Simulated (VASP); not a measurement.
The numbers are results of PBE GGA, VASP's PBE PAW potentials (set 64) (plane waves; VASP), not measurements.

Input for VASP

### KPOINTS
```
Automatic
0
gamma
 7 7 1
0 0 0
```

### INCAR
```
! general
SYSTEM =W(111) slab
PREC   =Normal
ENCUT  =400
LREAL  =.False.
LASPH  =.True.

! electronic loop
EDIFF  =1E-5
NELM   =100
NELMIN =4
ALGO   =Normal
LMAXMIX=6

! smearing
ISMEAR =1
SIGMA  =0.1

! functional
GGA    =PE

! ions
IBRION =2
NSW    =50
ISIF   =2
EDIFFG =-0.03

! output
LWAVE  =.True.
LCHARG =.False.

! other
LDIPOL =.True.
IDIPOL =3
DIPOL  =0.5 0.5 0.5
```

POSCAR:
```
W(111) slab
1
    4.5073534944    -0.0000000000     0.0000000000
   -2.2536762429     3.9034827133     0.0000000000
    0.0000000000     0.0000000000    29.8499741477
W
16
Direct
  0.0000000000   0.0000000000   0.2688290000
  0.6666670000   0.3333330000   0.2996520000
  0.3333330000   0.6666670000   0.3304750000
  0.0000000000   0.0000000000   0.3612970000
  0.6666670000   0.3333330000   0.3921200000
  0.3333330000   0.6666670000   0.4229430000
  0.0000000000   0.0000000000   0.4537660000
  0.6666670000   0.3333330000   0.4845890000
  0.3333330000   0.6666670000   0.5154110000
  0.0000000000   0.0000000000   0.5462340000
  0.6666670000   0.3333330000   0.5770570000
  0.3333330000   0.6666670000   0.6078800000
  0.0000000000   0.0000000000   0.6387030000
  0.6666670000   0.3333330000   0.6695250000
  0.3333330000   0.6666670000   0.7003480000
  0.0000000000   0.0000000000   0.7311710000
```

POTCAR, in this order: W_sv (PBE.64 set). Program: vasp_std.

What VASP printed:

OSZICAR:
```
...
DAV:   1    -0.199480896635E+03    0.10714E-01   -0.72385E-01  2254   0.610E+00    0.286E-01
DAV:   2    -0.199493798096E+03   -0.12901E-01   -0.14455E-01  2284   0.135E+00    0.228E-01
DAV:   3    -0.199494247235E+03   -0.44914E-03   -0.79854E-03  2792   0.619E-01    0.157E-01
DAV:   4    -0.199493643812E+03    0.60342E-03   -0.38234E-03  2866   0.476E-01    0.115E-01
DAV:   5    -0.199493434330E+03    0.20948E-03   -0.11228E-03  2698   0.251E-01    0.414E-02
DAV:   6    -0.199493412002E+03    0.22328E-04   -0.44553E-04  2624   0.136E-01    0.268E-02
DAV:   7    -0.199493409986E+03    0.20166E-05   -0.61302E-05  2344   0.422E-02
   5 F= -.19949341E+03 E0= -.19949545E+03  d E =-.200901E+00
       N       E                     dE             d eps       ncg     rms          rms(c)
DAV:   1    -0.199285451835E+03    0.20796E+00   -0.14022E+01  2272   0.256E+01    0.143E+00
DAV:   2    -0.199524533976E+03   -0.23908E+00   -0.25831E+00  2144   0.546E+00    0.925E-01
DAV:   3    -0.199542933046E+03   -0.18399E-01   -0.13842E-01  2784   0.255E+00    0.897E-01
DAV:   4    -0.199520604684E+03    0.22328E-01   -0.79814E-02  2864   0.222E+00    0.453E-01
DAV:   5    -0.199518365571E+03    0.22391E-02   -0.24078E-02  2552   0.800E-01    0.201E-01
DAV:   6    -0.199518315288E+03    0.50283E-04   -0.33829E-03  2552   0.271E-01    0.101E-01
DAV:   7    -0.199517992166E+03    0.32312E-03   -0.14581E-03  2480   0.169E-01    0.508E-02
DAV:   8    -0.199517994708E+03   -0.25412E-05   -0.31587E-04  2584   0.107E-01    0.182E-02
DAV:   9    -0.199517989536E+03    0.51716E-05   -0.78738E-05  2552   0.616E-02
   6 F= -.19951799E+03 E0= -.19952066E+03  d E =-.245796E-01
       N       E                     dE             d eps       ncg     rms          rms(c)
DAV:   1    -0.199505080975E+03    0.12914E-01   -0.10034E+00  2274   0.688E+00    0.372E-01
DAV:   2    -0.199522088398E+03   -0.17007E-01   -0.18378E-01  2272   0.145E+00    0.247E-01
DAV:   3    -0.199523315648E+03   -0.12272E-02   -0.98537E-03  2792   0.672E-01    0.237E-01
DAV:   4    -0.199521750718E+03    0.15649E-02   -0.56076E-03  2802   0.596E-01    0.118E-01
DAV:   5    -0.199521629940E+03    0.12078E-03   -0.16890E-03  2490   0.218E-01    0.582E-02
DAV:   6    -0.199521618039E+03    0.11901E-04   -0.25022E-04  2464   0.832E-02    0.291E-02
DAV:   7    -0.199521593370E+03    0.24669E-04   -0.86712E-05  2108   0.421E-02    0.156E-02
DAV:   8    -0.199521592258E+03    0.11124E-05   -0.23033E-05  1696   0.233E-02
   7 F= -.19952159E+03 E0= -.19952410E+03  d E =-.281823E-01
       N       E                     dE             d eps       ncg     rms          rms(c)
DAV:   1    -0.199505409347E+03    0.16184E-01   -0.12234E+00  2330   0.803E+00    0.361E-01
DAV:   2    -0.199526043571E+03   -0.20634E-01   -0.23151E-01  2272   0.162E+00    0.197E-01
DAV:   3    -0.199526164004E+03   -0.12043E-03   -0.53192E-03  2696   0.271E-01    0.117E-01
DAV:   4    -0.199527239612E+03   -0.10756E-02   -0.37530E-03  2840   0.433E-01    0.151E-01
DAV:   5    -0.199526091074E+03    0.11485E-02   -0.27646E-03  2800   0.394E-01    0.408E-02
DAV:   6    -0.199526072909E+03    0.18165E-04   -0.42038E-04  2554   0.116E-01    0.204E-02
DAV:   7    -0.199526066040E+03    0.68691E-05   -0.61915E-05  2376   0.388E-02
   8 F= -.19952607E+03 E0= -.19952860E+03  d E =-.447378E-02
       N       E                     dE             d eps       ncg     rms          rms(c)
DAV:   1    -0.199524256959E+03    0.18159E-02   -0.12356E-01  2322   0.255E+00    0.116E-01
DAV:   2    -0.199526334675E+03   -0.20777E-02   -0.23579E-02  2278   0.517E-01    0.644E-02
DAV:   3    -0.199526358329E+03   -0.23654E-04   -0.55834E-04  2776   0.952E-02    0.394E-02
DAV:   4    -0.199526476554E+03   -0.11823E-03   -0.46281E-04  2776   0.157E-01    0.519E-02
DAV:   5    -0.199526347850E+03    0.12870E-03   -0.29528E-04  2390   0.131E-01    0.136E-02
DAV:   6    -0.199526347127E+03    0.72270E-06   -0.51181E-05  2120   0.396E-02
   9 F= -.19952635E+03 E0= -.19952889E+03  d E =-.475487E-02
       N       E                     dE             d eps       ncg     rms          rms(c)
DAV:   1    -0.199513513004E+03    0.12835E-01   -0.10869E+00  2422   0.741E+00    0.324E-01
DAV:   2    -0.199530486717E+03   -0.16974E-01   -0.18322E-01  2272   0.158E+00    0.231E-01
DAV:   3    -0.199531734712E+03   -0.12480E-02   -0.14554E-02  2800   0.893E-01    0.210E-01
DAV:   4    -0.199529760388E+03    0.19743E-02   -0.43839E-03  2864   0.510E-01    0.998E-02
DAV:   5    -0.199529828998E+03   -0.68610E-04   -0.10452E-03  2526   0.183E-01    0.498E-02
DAV:   6    -0.199529811712E+03    0.17287E-04   -0.32515E-04  2640   0.124E-01    0.243E-02
DAV:   7    -0.199529803693E+03    0.80189E-05   -0.70072E-05  2370   0.549E-02
  10 F= -.19952980E+03 E0= -.19953229E+03  d E =-.345657E-02
       N       E                     dE             d eps       ncg     rms          rms(c)
DAV:   1    -0.199482932267E+03    0.46879E-01   -0.32770E+00  2412   0.129E+01    0.565E-01
DAV:   2    -0.199534354625E+03   -0.51422E-01   -0.55446E-01  2272   0.274E+00    0.404E-01
DAV:   3    -0.199538105094E+03   -0.37505E-02   -0.43851E-02  2760   0.156E+00    0.366E-01
DAV:   4    -0.199532183005E+03    0.59221E-02   -0.13297E-02  2896   0.894E-01    0.174E-01
DAV:   5    -0.199532341704E+03   -0.15870E-03   -0.31925E-03  2532   0.328E-01    0.880E-02
DAV:   6    -0.199532279114E+03    0.62590E-04   -0.10465E-03  2704   0.226E-01    0.423E-02
DAV:   7    -0.199532252488E+03    0.26626E-04   -0.21288E-04  2642   0.943E-02    0.195E-02
DAV:   8    -0.199532250109E+03    0.23791E-05   -0.54790E-05  2136   0.421E-02
  11 F= -.19953225E+03 E0= -.19953460E+03  d E =-.590298E-02
       N       E                     dE             d eps       ncg     rms          rms(c)
DAV:   1    -0.199510504001E+03    0.21748E-01   -0.15228E+00  2360   0.895E+00    0.367E-01
DAV:   2    -0.199535049502E+03   -0.24546E-01   -0.26925E-01  2278   0.188E+00    0.241E-01
DAV:   3    -0.199536890371E+03   -0.18409E-02   -0.15540E-02  2760   0.888E-01    0.232E-01
DAV:   4    -0.199534626004E+03    0.22644E-02   -0.50699E-03  2888   0.555E-01    0.114E-01
DAV:   5    -0.199534689827E+03   -0.63823E-04   -0.12429E-03  2476   0.191E-01    0.450E-02
DAV:   6    -0.199534674272E+03    0.15554E-04   -0.27809E-04  2624   0.109E-01    0.223E-02
DAV:   7    -0.199534671584E+03    0.26882E-05   -0.53785E-05  2360   0.511E-02
  12 F= -.19953467E+03 E0= -.19953712E+03  d E =-.242148E-02
       N       E                     dE             d eps       ncg     rms          rms(c)
DAV:   1    -0.199530661025E+03    0.40132E-02   -0.26830E-01  2354   0.376E+00    0.155E-01
DAV:   2    -0.199534983404E+03   -0.43224E-02   -0.47363E-02  2278   0.790E-01    0.103E-01
DAV:   3    -0.199535319541E+03   -0.33614E-03   -0.28432E-03  2760   0.380E-01    0.996E-02
DAV:   4    -0.199534898819E+03    0.42072E-03   -0.93123E-04  2872   0.238E-01    0.485E-02
DAV:   5    -0.199534921243E+03   -0.22424E-04   -0.23219E-04  2418   0.843E-02    0.207E-02
DAV:   6    -0.199534915907E+03    0.53367E-05   -0.64069E-05  2264   0.564E-02
  13 F= -.19953492E+03 E0= -.19953740E+03  d E =-.266580E-02
       N       E                     dE             d eps       ncg     rms          rms(c)
DAV:   1    -0.199528059612E+03    0.68616E-02   -0.44120E-01  2248   0.458E+00    0.184E-01
DAV:   2    -0.199535613970E+03   -0.75544E-02   -0.84298E-02  2272   0.959E-01    0.112E-01
DAV:   3    -0.199535622533E+03   -0.85630E-05   -0.16966E-03  2736   0.146E-01    0.656E-02
DAV:   4    -0.199535863789E+03   -0.24126E-03   -0.80608E-04  2744   0.210E-01    0.716E-02
DAV:   5    -0.199535591020E+03    0.27277E-03   -0.66978E-04  2680   0.188E-01    0.195E-02
DAV:   6    -0.199535595072E+03   -0.40515E-05   -0.90160E-05  2344   0.463E-02
  14 F= -.19953560E+03 E0= -.19953826E+03  d E =-.679165E-03
```

**OUTCAR**
```
------------------------ aborting loop because EDIFF is reached ----------------------------------------
  FORCE on cell =-STRESS in cart. coord.  units (eV):
  Direction    XX          YY          ZZ          XY          YZ          ZX
  --------------------------------------------------------------------------------------
  Total       -4.7234941     -4.7234943     -0.3173640     -0.0000006     -0.0000000      0.0000000
  in kB      -14.4097391    -14.4097397     -0.9681673     -0.0000019     -0.0000000      0.0000000
  external PRESSURE =      -9.9292154 kB  Pullay stress =       0.0000000 kB
  volume of cell :      525.19
      direct lattice vectors                 reciprocal lattice vectors
     4.507353494  0.000000000  0.000000000     0.221859679  0.128090714  0.000000000
    -2.253676243  3.903482713  0.000000000     0.000000000  0.256181485  0.000000000
     0.000000000  0.000000000 29.849974148     0.000000000  0.000000000  0.033500867
 POSITION                                       TOTAL-FORCE (eV/Angst)
 -----------------------------------------------------------------------------------
      0.00000      0.00000      8.31223         0.000000      0.000000     -0.024399
      2.25368      1.30116      9.01941        -0.000000      0.000000      0.012199
     -0.00000      2.60232      9.71377         0.000000     -0.000000      0.005094
      0.00000      0.00000     10.80960         0.000000      0.000000      0.014483
      2.25368      1.30116     11.67830         0.000000      0.000000     -0.001136
     -0.00000      2.60232     12.62740        -0.000000     -0.000000      0.010325
      0.00000      0.00000     13.55414         0.000000      0.000000      0.001874
      2.25368      1.30116     14.48352        -0.000000      0.000000      0.008398
     -0.00000      2.60232     15.36646         0.000000     -0.000000     -0.008398
     -2.25368      3.90348     16.29583         0.000000     -0.000000     -0.001874
      2.25368      1.30116     17.22257        -0.000000      0.000000     -0.010325
     -0.00000      2.60232     18.17167         0.000000      0.000000      0.001136
     -2.25368      3.90348     19.04037         0.000000     -0.000000     -0.014483
      2.25368      1.30116     20.13621        -0.000000      0.000000     -0.005094
     -0.00000      2.60232     20.83056         0.000000     -0.000000     -0.012199
      0.00000      0.00000     21.53775         0.000000     -0.000000      0.024399
 -----------------------------------------------------------------------------------
    total drift:                                0.000000      0.000000      0.000000
  FREE ENERGIE OF THE ION-ELECTRON SYSTEM (eV)
  ---------------------------------------------------
  free  energy   TOTEN  =      -199.5355950718 eV

  energy  without entropy=     -199.5435966229  energy(sigma->0) =     -199.53826226

 reached required accuracy - stopping structural energy minimisation
```
(Selected blocks of OUTCAR.)

CONTCAR:
```
W(111) slab
   1.00000000000000
     4.5073534944000002    0.0000000000000000    0.0000000000000000
    -2.2536762429000001    3.9034827132999999    0.0000000000000000
     0.0000000000000000    0.0000000000000000   29.8499741476999993
  W
    16
Direct
     0.0000000000000000    0.0000000000000000    0.2784667696691538
     0.6666669999999968    0.3333330000000032    0.3021580782263547
     0.3333330000000032    0.6666669999999968    0.3254196023308898
     0.0000000000000000    0.0000000000000000    0.3621310007167609
     0.6666669999999968    0.3333330000000032    0.3912333241560005
     0.3333330000000032    0.6666669999999968    0.4230289284311635
     0.0000000000000000    0.0000000000000000    0.4540755231244076
     0.6666669999999968    0.3333330000000032    0.4852103205057948
     0.3333330000000032    0.6666669999999968    0.5147896794942051
     0.0000000000000000    1.0000000000000000    0.5459244768755922
     0.6666669999999968    0.3333330000000032    0.5769710715688366
     0.3333330000000032    0.6666669999999968    0.6087666758439992
     0.0000000000000000    1.0000000000000000    0.6378689992832391
     0.6666669999999968    0.3333330000000032    0.6745803976691102
     0.3333330000000032    0.6666669999999968    0.6978419217736451
     0.0000000000000000    0.0000000000000000    0.7215332303308460
```

**OUTCAR**
```
 val. band max:        3.2294101115   @ k =   0.1429   0.1429   0.0000

 cond. band min:       3.3327845708   @ k =   0.4286   0.0000   0.0000


 Fermi energy:         3.2782111921

 k-point     1 :       0.0000    0.0000    0.0000
  band No.  band energies     occupation
      1     -70.7977      2.00000
      2     -70.7740      2.00000
      3     -70.7669      2.00000
      4     -70.7401      2.00000
      5     -70.7151      2.00000
      6     -70.6917      2.00000
      7     -70.6813      2.00000
      8     -70.6642      2.00000
      9     -70.6325      2.00000
     10     -70.6114      2.00000
     11     -70.5717      2.00000
     12     -70.5701      2.00000
     13     -70.4854      2.00000
     14     -70.4853      2.00000
     15     -70.2529      2.00000
     16     -70.2529      2.00000
     17     -35.4425      2.00000
     18     -35.3988      2.00000
     19     -35.2685      2.00000
     20     -35.2684      2.00000
     21     -35.2634      2.00000
     22     -35.2550      2.00000
     23     -35.2550      2.00000
     24     -35.2318      2.00000
     25     -35.2318      2.00000
     26     -35.2178      2.00000
     27     -35.2169      2.00000
     28     -35.2169      2.00000
     29     -35.1932      2.00000
     30     -35.1932      2.00000
     31     -35.1426      2.00000
     32     -35.1426      2.00000
     33     -35.1005      2.00000
     34     -35.0497      2.00000
     35     -35.0405      2.00000
     36     -35.0405      2.00000
     37     -35.0345      2.00000
     38     -34.9180      2.00000
     39     -34.9180      2.00000
     40     -34.9155      2.00000
     41     -34.8570      2.00000
     42     -34.8570      2.00000
     43     -34.8446      2.00000
     44     -34.7734      2.00000
     45     -34.7734      2.00000
     46     -34.7406      2.00000
     47     -34.6775      2.00000
     48     -34.6430      2.00000
     49     -34.6430      2.00000
     50     -34.5919      2.00000
     51     -34.5201      2.00000
...
```

Unless said otherwise, spin-orbit coupling is left out, though it shifts the bands of the heavy elements here.

The cell is a thin slab with vacuum, built from W (bcc): (111) face.
